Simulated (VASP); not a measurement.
Data:

```
CELL_PARAMETERS angstrom
      2.59709     1.49943     4.44498
     -2.59709     1.49943     4.44498
      0.00000    -2.99886     4.44498
ATOMIC_POSITIONS crystal
  Fe 0.50000 0.50000 0.50000
  Fe 0.00000 0.00000 0.00000
  F  0.33930 0.16070 0.75000
  F  0.75000 0.33930 0.16070
  F  0.16070 0.75000 0.33930
  F  0.66070 0.83930 0.25000
  F  0.25000 0.66070 0.83930
  F  0.83930 0.25000 0.66070
```
Starting moments (μB, in the order of the record's atoms Fe Fe F F F F F F): 4.0 4.0 0.0 0.0 0.0 0.0 0.0 0.0.

Level of theory: PBEsol GGA, VASP's PBE PAW potentials (set 64) (plane waves; VASP). Settings: 400 eV cut-off, 3×3×3 Γ-centred mesh, Fermi-Dirac smearing of 0.10 eV, potentials Fe F.

At this cut-off the stress carries a Pulay error, which pulls relaxed volumes low. Energy and stress use the plane-wave basis of the starting cell. The moments were started parallel, and other spin orders were not tried in this run.

### Question
The ions, cell shape and volume are relaxed. Predict the relaxed structure.

### Answer

```
CELL_PARAMETERS angstrom
      2.44949     1.41421     4.35767
     -2.44949     1.41421     4.35767
      0.00000    -2.82843     4.35767
ATOMIC_POSITIONS crystal
  Fe 0.50000 0.50000 0.50000
  Fe 0.00000 0.00000 0.00000
  F  0.39576 0.10424 0.75000
  F  0.75000 0.39576 0.10424
  F  0.10424 0.75000 0.39576
  F  0.60424 0.89576 0.25000
  F  0.25000 0.60424 0.89576
  F  0.89576 0.25000 0.60424
```
Space group R-3c (167), at a tolerance of 0.03 Å. The cell ends with 9.70 μB, on the sites 4.11 4.11 0.20 0.20 0.20 0.20 0.20 0.20 μB.

### Question
How do energy and volume change from the first to the last step?

### Answer
The energy (σ→0) changes by -55.0 meV/atom and the volume by -12.8 %, in 23 ionic steps.

The structure comes from a measured FeF3 entry of the Crystallography Open Database, whose conditions weren't checked. This run relaxes it. Symmetry was kept, so distortions that lower it aren't found. The k-mesh is coarse (spacing up to 0.52 per Å, 2π included), so the numbers may not be converged in it. The run is one of a series of settings (EDIFFG = -0.01, IBRION = 2, ISIF = 3, NSW = 50 against the base run), some of them coarse on purpose.
